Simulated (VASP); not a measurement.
All values below come from PBE GGA, VASP's PBE PAW potentials (set 64) (plane waves; VASP).

Input for VASP

POSCAR:
```
Al
2.06550
  0.0000000000   1.0000000000   1.0000000000
  1.0000000000   0.0000000000   1.0000000000
  1.0000000000   1.0000000000   0.0000000000
Al
1
direct
  0.0000000000   0.0000000000   0.0000000000
```

KPOINTS:
```
Automatic mesh
0
Gamma
11 11 11
0 0 0
```

### INCAR
```
SYSTEM  =  Al
PREC  =  Accurate; ENCUT  =  400; LREAL  =  .FALSE.
LASPH  =  .TRUE.
EDIFF  =  1E-6; NELM  =  100; ALGO  =  Normal
ISMEAR  =  1; SIGMA  =  0.1
GGA  =  PE
ISIF  =  2
LWAVE  =  .FALSE.; LCHARG  =  .FALSE.
```

POTCAR, in this order: Al (PBE.64 set). Program: vasp_std.

The resulting files:

**OSZICAR**
```
       N       E                     dE             d eps       ncg     rms          rms(c)
DAV:   1    -0.204221344853E+01   -0.20422E+01   -0.67330E+02   650   0.239E+02
DAV:   2    -0.374706814717E+01   -0.17049E+01   -0.14771E+01   745   0.273E+01
DAV:   3    -0.375809731315E+01   -0.11029E-01   -0.11026E-01   740   0.252E+00
DAV:   4    -0.375814126499E+01   -0.43952E-04   -0.43951E-04   715   0.160E-01
DAV:   5    -0.375814148246E+01   -0.21747E-06   -0.21779E-06   780   0.948E-03    0.120E+00
DAV:   6    -0.374567650517E+01    0.12465E-01   -0.19701E-03   665   0.331E-01    0.699E-01
DAV:   7    -0.373658123819E+01    0.90953E-02   -0.58728E-03   685   0.534E-01    0.136E-01
DAV:   8    -0.373657553688E+01    0.57013E-05   -0.26524E-05   675   0.538E-02    0.826E-03
DAV:   9    -0.373657439347E+01    0.11434E-05   -0.10868E-06   680   0.683E-03    0.127E-03
DAV:  10    -0.373657394813E+01    0.44533E-06   -0.73288E-09   360   0.865E-04
   1 F= -.37365739E+01 E0= -.37361168E+01  d E =-.137133E-02
```

File OUTCAR:
```
------------------------ aborting loop because EDIFF is reached ----------------------------------------
  FORCE on cell =-STRESS in cart. coord.  units (eV):
  Direction    XX          YY          ZZ          XY          YZ          ZX
  --------------------------------------------------------------------------------------
  Total       -0.4954710     -0.4954710     -0.4954710     -0.0000000      0.0000000     -0.0000000
  in kB      -45.0425733    -45.0425733    -45.0425733     -0.0000000      0.0000000     -0.0000000
  external PRESSURE =     -45.0425733 kB  Pullay stress =       0.0000000 kB
  volume of cell :       17.62
      direct lattice vectors                 reciprocal lattice vectors
     0.000000000  2.065500000  2.065500000    -0.242072137  0.242072137  0.242072137
     2.065500000  0.000000000  2.065500000     0.242072137 -0.242072137  0.242072137
     2.065500000  2.065500000  0.000000000     0.242072137  0.242072137 -0.242072137
 POSITION                                       TOTAL-FORCE (eV/Angst)
 -----------------------------------------------------------------------------------
      0.00000      0.00000      0.00000         0.000000     -0.000000     -0.000000
 -----------------------------------------------------------------------------------
    total drift:                                0.000000      0.000000     -0.000000
  FREE ENERGIE OF THE ION-ELECTRON SYSTEM (eV)
  ---------------------------------------------------
  free  energy   TOTEN  =        -3.7365739481 eV

  energy  without entropy=       -3.7352026193  energy(sigma->0) =       -3.73611684
```
(Selected blocks of OUTCAR.)

### OUTCAR
```
 val. band max:        7.1072374737   @ k =  -0.2727   0.2727   0.0909

 cond. band min:       7.3560885384   @ k =  -0.4545   0.3636   0.0000


 Fermi energy:         7.3536298816

 k-point     1 :       0.0000    0.0000    0.0000
  band No.  band energies     occupation
      1      -3.3570      2.00000
      2      19.5919      0.00000
      3      19.5919      0.00000
      4      19.5919      0.00000
      5      20.5980      0.00000

 k-point     2 :       0.0909    0.0000    0.0000
  band No.  band energies     occupation
      1      -3.1421      2.00000
      2      16.6655      0.00000
      3      18.8506      0.00000
      4      18.8506      0.00000
      5      21.4154      0.00000

 k-point     3 :       0.1818    0.0000    0.0000
  band No.  band energies     occupation
      1      -2.4990      2.00000
      2      13.1429      0.00000
      3      18.1028      0.00000
      4      18.1028      0.00000
      5      21.2328      0.00000

 k-point     4 :       0.2727    0.0000    0.0000
  band No.  band energies     occupation
      1      -1.4334      2.00000
      2       9.8369      0.00000
      3      17.6913      0.00000
      4      17.6913      0.00000
      5      21.0453      0.00000

 k-point     5 :       0.3636    0.0000    0.0000
  band No.  band energies     occupation
      1       0.0462      2.00000
      2       6.8434      2.00000
      3      17.6359      0.00000
      4      17.6359      0.00000
      5      19.7324      0.00000

 k-point     6 :       0.4545    0.0000    0.0000
  band No.  band energies     occupation
      1       1.9284      2.00000
      2       4.2000      2.00000
      3      17.9145      0.00000
      4      17.9145      0.00000
      5      18.7271      0.00000

 k-point     7 :       0.0909    0.0909    0.0000
  band No.  band energies     occupation
      1      -3.0705      2.00000
      2      17.6004      0.00000
      3      17.6004      0.00000
...
```

The crystal is Al in the fcc structure. The cell was not relaxed at this level and is stretched, as the negative pressure shows. Al is a metal: the space between "val. band max" and "cond. band min" comes from the finite 11×11×11 k-mesh and is no band gap.
